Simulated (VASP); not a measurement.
Output of a VASP run:

### OSZICAR
```
       N       E                     dE             d eps       ncg     rms          rms(c)
DAV:   1     0.434615145423E+03    0.43462E+03   -0.22132E+04  5752   0.178E+03
DAV:   2     0.625081951897E+02   -0.37211E+03   -0.35998E+03  6087   0.502E+02
DAV:   3     0.383596247914E+02   -0.24149E+02   -0.23125E+02  7268   0.147E+02
DAV:   4     0.376471543193E+02   -0.71247E+00   -0.70628E+00  6606   0.250E+01
DAV:   5     0.376264165523E+02   -0.20738E-01   -0.20693E-01  7835   0.461E+00    0.111E+01
DAV:   6     0.398341681837E+01   -0.33643E+02   -0.10941E+02  5601   0.124E+02    0.116E+01
DAV:   7     0.685468647008E+01    0.28713E+01   -0.52596E+00  5809   0.282E+01    0.972E+00
DAV:   8     0.141481837910E+02    0.72935E+01   -0.16329E+01  5651   0.358E+01    0.552E+00
DAV:   9     0.146329118427E+02    0.48473E+00   -0.88418E-01  5723   0.924E+00    0.352E+00
DAV:  10     0.146223330153E+02   -0.10579E-01   -0.76840E-02  6705   0.255E+00    0.201E+00
DAV:  11     0.146283517744E+02    0.60188E-02   -0.59819E-02  5951   0.264E+00    0.128E+00
DAV:  12     0.146390999990E+02    0.10748E-01   -0.26196E-02  6360   0.159E+00    0.744E-01
DAV:  13     0.146389688515E+02   -0.13115E-03   -0.29554E-03  6156   0.420E-01    0.666E-01
DAV:  14     0.146398370835E+02    0.86823E-03   -0.16728E-03  6117   0.354E-01    0.441E-01
DAV:  15     0.146406498494E+02    0.81277E-03   -0.38743E-03  6068   0.594E-01    0.213E-01
DAV:  16     0.146407268740E+02    0.77025E-04   -0.12278E-03  6127   0.345E-01    0.693E-02
DAV:  17     0.146407334408E+02    0.65669E-05   -0.16982E-04  5865   0.138E-01    0.523E-02
DAV:  18     0.146407428604E+02    0.94195E-05   -0.10531E-04  5801   0.119E-01    0.143E-02
DAV:  19     0.146407430822E+02    0.22188E-06   -0.32542E-06  6341   0.179E-02    0.951E-03
DAV:  20     0.146407399510E+02   -0.31313E-05   -0.20729E-06  6091   0.158E-02    0.528E-03
DAV:  21     0.146407400639E+02    0.11295E-06   -0.28192E-07  3980   0.543E-03    0.178E-03
DAV:  22     0.146407397814E+02   -0.28251E-06   -0.21709E-08  2860   0.142E-03    0.683E-04
DAV:  23     0.146407395242E+02   -0.25720E-06   -0.28394E-08  2860   0.187E-03    0.566E-04
DAV:  24     0.146407396841E+02    0.15989E-06   -0.73668E-09  2839   0.100E-03    0.892E-05
DAV:  25     0.146407396532E+02   -0.30891E-07   -0.37812E-10  2830   0.205E-04
   1 F= 0.14640740E+02 E0= 0.14640740E+02  d E =0.000000E+00  mag=     6.3785
       N       E                     dE             ncg
```

File OUTCAR:
```
------------------------ aborting loop because EDIFF is reached ----------------------------------------
  FORCE on cell =-STRESS in cart. coord.  units (eV):
  Direction    XX          YY          ZZ          XY          YZ          ZX
  --------------------------------------------------------------------------------------
  Total       -0.0480682     -0.0480682     -0.1000885      0.0000000     -0.0000000      0.0000000
  in kB       -0.9902847     -0.9902848     -2.0619874      0.0000000     -0.0000000      0.0000000
  external PRESSURE =      -1.3475190 kB  Pullay stress =       0.0000000 kB
  volume of cell :       77.77
      direct lattice vectors                 reciprocal lattice vectors
     2.015146735 -3.490336605  0.000000000     0.248120889 -0.143252659  0.000000000
     2.015146735  3.490336605  0.000000000     0.248120889  0.143252659  0.000000000
     0.000000000  0.000000000  5.528467398     0.000000000  0.000000000  0.180881957
 POSITION                                       TOTAL-FORCE (eV/Angst)
 -----------------------------------------------------------------------------------
      0.00000      0.00000      2.76423        -0.000000      0.000000     -0.000000
      0.00000      0.00000      0.00000        -0.000000      0.000000     -0.000000
      2.01515      1.16345      1.38212        -0.000000     -0.000000     -0.000000
      2.01515     -1.16345      4.14635         0.000000     -0.000000      0.000000
 -----------------------------------------------------------------------------------
    total drift:                                0.000000      0.000000      0.000000
  FREE ENERGIE OF THE ION-ELECTRON SYSTEM (eV)
  ---------------------------------------------------
  free  energy   TOTEN  =        14.6407396532 eV

  energy  without entropy=       14.6407396532  energy(sigma->0) =       14.64073965

 total charge

# of ion       s       p       d       tot
------------------------------------------
    1        0.291   6.247   5.126  11.664
    2        0.291   6.247   5.126  11.664
    3        1.114   1.303   0.053   2.470
    4        1.114   1.303   0.053   2.470
--------------------------------------------------
tot          2.810  15.102  10.358  28.269

 magnetization (x)

# of ion       s       p       d       tot
------------------------------------------
    1        0.020   0.030   3.202   3.252
    2        0.020   0.030   3.202   3.252
    3       -0.000  -0.141   0.006  -0.134
    4       -0.000  -0.141   0.006  -0.134
--------------------------------------------------
tot          0.039  -0.222   6.418   6.234

 Electric field gradients after diagonalization (V/A^2)
 (convention: |V_zz| > |V_xx| > |V_yy|)
----------------------------------------------------------------------
 ion       V_xx      V_yy      V_zz     asymmetry (V_yy - V_xx)/ V_zz
----------------------------------------------------------------------
   1      25.022    25.013   -50.036       0.000
   2      25.022    25.013   -50.036       0.000
   3     -27.266   -27.266    54.532       0.000
   4     -27.266   -27.266    54.532       0.000
```
(Selected blocks of OUTCAR.)

POSCAR:
```
MnSb
1
    2.0151467346    -3.4903366053     0.0000000000
    2.0151467346     3.4903366053     0.0000000000
    0.0000000000     0.0000000000     5.5284673978
Mn Sb
2 2
Direct
  0.0000000000   0.0000000000   0.5000000000
  0.0000000000   0.0000000000   0.0000000000
  0.3333330000   0.6666670000   0.2500000000
  0.6666670000   0.3333330000   0.7500000000
```

**Question.** Write an INCAR and KPOINTS that could have produced this output.

**Answer.** Several could match; the one computed here: the input of the run itself, revTPSS meta-GGA, plane waves, VASP's PBE PAW potentials (set 64).

**KPOINTS**
```
Regular mesh
0
gamma
  10 10 6
0 0 0
```

### KPOINTS_OPT
```
k-points along high-symmetry lines
6
Line-mode
Reciprocal
  0.000000   0.000000   0.000000 ! GAMMA
 -0.000000   0.500000   0.000000 ! M

 -0.000000   0.500000   0.000000 ! M
 -0.333333   0.666667   0.000000 ! K

 -0.333333   0.666667   0.000000 ! K
  0.000000   0.000000   0.000000 ! GAMMA

  0.000000   0.000000   0.000000 ! GAMMA
  0.000000   0.000000   0.500000 ! A

  0.000000   0.000000   0.500000 ! A
 -0.000000   0.500000   0.500000 ! L

 -0.000000   0.500000   0.500000 ! L
 -0.333333   0.666667   0.500000 ! H

 -0.333333   0.666667   0.500000 ! H
  0.000000   0.000000   0.500000 ! A

 -0.000000   0.500000   0.500000 ! L
 -0.000000   0.500000   0.000000 ! M

 -0.333333   0.666667   0.500000 ! H
 -0.333333   0.666667   0.000000 ! K
```

### INCAR
```
LORBIT = 11   # lm-projected
LREAL = .False.   # projection in real space or not
LEFG = .True.
METAGGA = RTPSS
NEDOS = 601   # DOS grid
MAGMOM = 2*3.3 2*-0.1
LASPH = .True.   # aspherical one-centre terms
ENCUT = 520
LWAVE = .False.
PREC = Accurate
ISIF = 2   # forces and stress, cell fixed
LMIXTAU = .True.
SYSTEM = MnSb
ISPIN = 2
LCHARG = .False.
NELM = 100   # most electronic steps
ISMEAR = -5
ALGO = Normal   # blocked Davidson
EDIFF = 1E-7
LMAXMIX = 4   # l cut-off of mixed one-centre charges
```

POTCAR, in this order: Mn_pv Sb (PBE.64 set). Program: vasp_std.

For a metal the tetrahedron method with Blöchl corrections gives inexact stress and forces.

The compound is MnSb in the NiAs type structure. It was relaxed first, which changed the volume by -9 %.
